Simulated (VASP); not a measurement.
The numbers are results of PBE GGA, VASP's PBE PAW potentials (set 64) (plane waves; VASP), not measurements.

A VASP calculation is set up with these files.

File POSCAR:
```
Ni
1.0
  0.0000000000   1.7738998331   1.7738998331
  1.7563364685   0.0000000000   1.7738998331
  1.7563364685   1.7738998331   0.0000000000
Ni
1
Direct
  0.0000000000   0.0000000000   0.0000000000
```

KPOINTS:
```
Regular mesh
0
gamma
  16 16 16
```

INCAR:
```
SYSTEM = Ni
PREC = Accurate
ENCUT = 480
EDIFF = 1E-7
NELM = 100
ALGO = Normal
LREAL = .FALSE.
LASPH = .TRUE.
ISMEAR = 1
SIGMA = 0.1
GGA = PE
LMAXMIX = 4
ISPIN = 2
MAGMOM = 0.6
LORBIT = 10
LWAVE = .FALSE.
LCHARG = .FALSE.
ISIF = 2
```

POTCAR, in this order: Ni (PBE.64 set). Program: vasp_std.

Problem. What will the output report for the number of irreducible k-points (NKPTS), number of bands (NBANDS), largest plane-wave count, number of space-group operations, FFT grid (NGX, NGY, NGZ)?

Solution. 
```
Property                                      Result
--------------------------------------  ------------
number of irreducible k-points (NKPTS)           349
number of bands (NBANDS)                           9
largest plane-wave count                         278
number of space-group operations                  16
FFT grid (NGX, NGY, NGZ)                18 × 18 × 18
```

The compound is Ni in the fcc structure. This cell was strained or had an atom moved on purpose.
